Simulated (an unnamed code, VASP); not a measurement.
# Cross-check of SnI2 between VASP and the unnamed code, part 2 of 2

Wanted: the spread between two codes on one cell, functional and k mesh. The cell is generated by rule, not measured, and may not be a known phase. The cell is taken from a series of runs on this material, whose earlier steps may have relaxed, scaled, displaced or heated it; both programs get it as it stands.

VASP 6.6.1 and the unnamed code.

So far: The structure; VASP: relaxation of cell and atoms, r2SCAN, pair 1; the unnamed code: relaxation of cell and atoms, r2SCAN, pair 1; Side by side.

## 5. VASP: relaxation of cell and atoms, r2SCAN, pair 2

Level of this step: r2SCAN; plane waves and PAW (Sn_d, I); invented cell (VASP).

The relaxed volume is the usual yardstick between codes: in a stiff, nearly cubic crystal its relative difference is about their pressure difference at one cell divided by the bulk modulus.

INCAR reads:

```
SYSTEM = SnI2
PREC = Accurate
ENCUT = 550
EDIFF = 1E-07
NELM = 120
ISMEAR = 0
SIGMA = 0.01
LREAL = .FALSE.
ALGO = Normal
METAGGA = R2SCAN
LASPH = .TRUE.
NBANDS = 20
LORBIT = 11
LWAVE = .FALSE.
LCHARG = .FALSE.
ISIF = 3
IBRION = 2
NSW = 80
EDIFFG = -0.005
GGA_COMPAT = .FALSE.
NELMIN = 4
EFERMI = MIDGAP
LMIXTAU = .TRUE.
KPAR = 2
```

POSCAR reads:

```
SnI2
1.0
    0.0000000000      3.9159190000      3.9159190000
    3.9159190000      0.0000000000      3.9159190000
    3.9159190000      3.9159190000      0.0000000000
Sn I
1 2
Direct
    0.0000000000      0.0000000000      0.0000000000
    0.2500000638      0.2500000638      0.2500000638
    0.7500000638      0.7500000638      0.7500000638
```

KPOINTS reads:

```
Automatic mesh
0
Gamma
8 8 8
0 0 0
```

PAW data sets: Sn_d and I (PBE family, release 64).

Run with:

```console
$ mpirun -np 2 vasp_std
```

Numbers of over 12 decimals in the logs are rounded to 6 here.

What it wrote:

```text
[banner, memory and clock lines left out]
running    2 mpi-ranks, on    1 nodes
[...]
[... a notice as in an earlier step ...]

 LDA part: xc-table for (None), standard interpolation
 POSCAR, INCAR and KPOINTS ok, starting setup
[...]
entering main loop
       N       E                     dE             d eps       ncg     rms          rms(c)
DAV:   1     0.147597220107E+03    0.14760E+03   -0.12878E+04  1160   0.146E+03
DAV:   2    -0.548955441710E+02   -0.20249E+03   -0.19471E+03  1312   0.341E+02
DAV:   3    -0.788371675656E+02   -0.23942E+02   -0.23008E+02  1404   0.113E+02
DAV:   4    -0.798522645849E+02   -0.10151E+01   -0.10132E+01  1328   0.246E+01
[...]
DAV:  32    -0.749694524725E+02    0.16812E-05   -0.77126E-07  1180   0.984E-03    0.167E-01
DAV:  33    -0.749694543408E+02   -0.18683E-05   -0.53698E-07  1168   0.948E-03    0.172E-01
DAV:  34    -0.749694543359E+02    0.48385E-08   -0.74219E-09   640   0.797E-04
   1 F= -.74969454E+02 E0= -.74969454E+02  d E =-.749695E+02
[...]
2 F= -.74969395E+02 E0= -.74969395E+02  d E =0.591636E-04
 trial-energy change:    0.000059  1 .order   -0.000092   -0.000514    0.000330
 step:   0.3612(harm=  0.6090)  dis= 0.00000  next Energy=   -74.969540 (dE=-0.858E-04)
[...]
N       E                     dE             d eps       ncg     rms          rms(c)
DAV:   1    -0.749713317416E+02   -0.19365E-02   -0.43948E-02  1496   0.238E+00    0.259E-01
DAV:   2    -0.749698636190E+02    0.14681E-02   -0.26841E-03  1512   0.572E-01    0.110E-01
DAV:   3    -0.749694541613E+02    0.40946E-03   -0.11255E-03  1524   0.375E-01    0.429E-02
DAV:   4    -0.749694806360E+02   -0.26475E-04   -0.18699E-04  1168   0.111E-01    0.264E-02
DAV:   5    -0.749694167380E+02    0.63898E-04   -0.16130E-04  1168   0.100E-01    0.148E-02
DAV:   6    -0.749694888422E+02   -0.72104E-04   -0.82252E-05  1168   0.676E-02    0.463E-03
DAV:   7    -0.749694885460E+02    0.29619E-06   -0.29442E-06  1360   0.150E-02    0.140E-03
DAV:   8    -0.749694899249E+02   -0.13788E-05   -0.13080E-06  1188   0.118E-02    0.114E-03
DAV:   9    -0.749694899794E+02   -0.54534E-07   -0.20630E-07  1188   0.450E-03
   3 F= -.74969490E+02 E0= -.74969490E+02  d E =-.356435E-04
[...]
reached required accuracy - stopping structural energy minimisation
```

OUTCAR, selected parts (step 5):

```text
  Total       -0.0031920     -0.0031920     -0.0031920      0.0000000      0.0000000      0.0000000
  in kB       -0.0426603     -0.0426603     -0.0426603      0.0000000      0.0000000      0.0000000
  external PRESSURE =      -0.0426603 kB  Pullay stress =       0.0000000 kB

 POSITION                                       TOTAL-FORCE (eV/Angst)
 -----------------------------------------------------------------------------------
      0.00000      0.00000      0.00000        -0.000000      0.000000     -0.000000
      1.95679      1.95679      1.95679        -0.000000      0.000000     -0.000000
      5.87036      5.87036      5.87036         0.000000     -0.000000      0.000000
 -----------------------------------------------------------------------------------
    total drift:                               -0.000496     -0.000496     -0.000496

  FREE ENERGIE OF THE ION-ELECTRON SYSTEM (eV)
  ---------------------------------------------------
  free  energy   TOTEN  =       -74.9694899794 eV

  energy  without entropy=      -74.9694899794  energy(sigma->0) =      -74.96948998

[... 1 part as in an earlier step ...]

[... 3 further parts left out ...]
[key lines of the parts left out:]
E-fermi :   3.9216
```

## 6. The unnamed code: relaxation of cell and atoms, r2SCAN, pair 2

The same cell, functional and mesh now go to the unnamed code, which takes its cutoff from its data sets.

The cell is taken from a series of runs on this material, whose earlier steps may have relaxed, scaled, displaced or heated it; both programs get it as it stands.

input.yaml reads:

```yaml
crystal:
  lattice:
    - [0.0, 3.9159192423, 3.9159192423]
    - [3.9159192423, 0.0, 3.9159192423]
    - [3.9159192423, 3.9159192423, 0.0]
  atoms:
    - { symbol: Sn, position: [0.0, 0.0, 0.0] }
    - { symbol: I, position: [0.25, 0.25, 0.25] }
    - { symbol: I, position: [0.75, 0.75, 0.75] }
kpoints:
  mp_grid: { grid: [8, 8, 8] }
hamiltonian:
  xc: r2scan
scf:
  occupations: { method: fixed }
output:
  forces: true
  stress: true
  eigenvalues: true
relax:
  adjacent_minimum: "off"
  f_tol: 0.001
  max_steps: 60
  cell: { stress_tol: 0.01 }
```

Run with:

```console
$ dft run input.yaml --threads 4 --pin off --max-ram 7168MiB --backend cpu --events-out ev --progress --plain --runs-dir out
```

What it wrote:

```text
[...]
Crystal: 3 atoms, lattice volume = 120.097 Å³
Basis set: ecut = 500 eV, 3071 PW (Γ), exchange–correlation on 180×180×180 points (64 copies of the dense FFT grid, shifted against one another)
Bands: 29, of which v1, the nominal top of the filled ones, is band 24 counted from 1 (23 counted from 0)
Symmetry: 48 space group operations
[...]
k-points: 29 of 512
[...]
k-point 28: bands = [... 20 lower, 3.0162, 4.2197, 5.0943, 5.1618, 8.5562, 8.7356, 8.7356, 11.9649, ... 1 higher]
--- Relaxed structure (2 steps of the walk, 2 accepted, 1 SCFs on fresh bases) ---
[...]
cell:  # Å, volume = 119.9736 Å³
    - [0, 3.914581, 3.914581]
    - [3.914581, 0, 3.914581]
    - [3.914581, 3.914581, 0]
  atoms:
    - { symbol: Sn, position: [0, 0, 0] }
    - { symbol: I, position: [0.25, 0.25, 0.25] }
    - { symbol: I, position: [0.750000, 0.750000, 0.750000] }
[key lines of the parts left out:]
SCF converged after 6 iterations
Free energy (F): -21095.797317 eV
Fermi energy:    5.314860 eV
P = ⅓ Tr σ = -0.0046 GPa (-0.046 kbar)
```

Run time: 12 s. Hardware: 4 threads of Arm Neoverse V1, shared host; peak memory 0.9 GiB.

## 7. Side by side

What differs besides the data sets and the points named for the pairs above, as far as they apply: fixed occupations in the unnamed code, narrow Gaussian smearing in VASP; the data sets hold 48 valence electrons in the unnamed code (on its default PAW (the set named soft_2) files) and 28 in VASP. Total energies have different zeros and are not compared.

The two programs side by side:

| quantity | unnamed code | VASP | difference |
| --- | --- | --- | --- |
| volume (Å³) | 119.97 | 119.88 | +0.08 % |
| edge a after relaxation, in the typed setting (Å) | 5.536 | 5.535 | +0.03 % |

## 8. Outcome

```yaml
difference_in_volume_relaxation_of_cell_and_atoms_r2scan_pair_1: 0.21 %
difference_in_volume_relaxation_of_cell_and_atoms_r2scan_pair_2: 0.077 %
```

**Reading.** The difference in volume is 0.21 % (relaxation of cell and atoms, r2SCAN, pair 1), within the 1.2 % picked in this series as the mark of a large difference, as far as the stopping tolerances let one tell. The data sets hold unlike numbers of valence electrons (48 in the unnamed code and 28 in VASP), so part of the differences may come from the potentials. Such differences can come from data sets, numerical settings and the points named under the comparisons, not from the functional's error against experiment.

[Lines on the potential files, build, host, timing and source positions are cut from VASP's logs without a mark.]

[Logs are printed without paths, hosts, clocks, repeated set-up lines and the standing remarks that a program may print on its own settings, such as how far it seeks lower states.]

[Hosts, paths, dates, database ids (printed as entryN), source tags and the programs' standing remarks are cut or masked in the printed files.]

[VASP runs that did not converge can be left out without a line of their own.]
